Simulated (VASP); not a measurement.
Given:

```
CoGa
1.0
    2.84179     0.00000     0.00000
    0.00000     2.84179     0.00000
    0.00000     0.00000     2.84179
Ga Co
1 1
Direct
  0.50000   0.50000   0.50000
  0.00000   0.00000   0.00000
```

Level of theory: r2SCAN meta-GGA, VASP's PBE PAW potentials (set 64) (plane waves; VASP). Run with 480 eV cut-off, 12×12×12 Γ-centred mesh, first-order Methfessel-Paxton smearing of 0.10 eV, potentials Ga_d Co.

Stress in GPa, positive for a compressed cell; the cube axes lie along x, y and z, and the ions stay on their sites.

| strain | σxx | σyy | σzz |
|---|---|---|---|
| none | 0.52 | 0.52 | 0.52 |
| εyy = +1.0 % | -1.21 | -1.86 | -1.21 |
| εxx = +0.5 %, εyy = +0.5 % | -1.68 | -1.68 | -1.13 |

Question: Fit C11 and C12 to these rows, and predict the stress for εxx = -3.0 %, εyy = -3.0 %, εzz = -3.0 %.

Answer: Least squares on Δσ_i = −C11 ε_i − C12 (ε_j + ε_k) over all components shown gives C11 = 248 GPa and C12 = 174 GPa, and so σxx, σyy, σzz = 18.36, 18.36, 18.36 GPa. The run gave 23.56, 23.56, 23.56 GPa; the difference holds the non-linear terms and numerical noise. The two strained rows disagree widely on C11 − C12, so C11 and C12 are rough one by one; this prediction needs only C11 + 2 C12, on which the rows nearly agree.

Left out are shears, moved atoms, failed runs and, from the fit, strains over 2.5 %.

The compound is CoGa in the CsCl type structure. The run is not spin-polarised, so no magnetic state was tried.
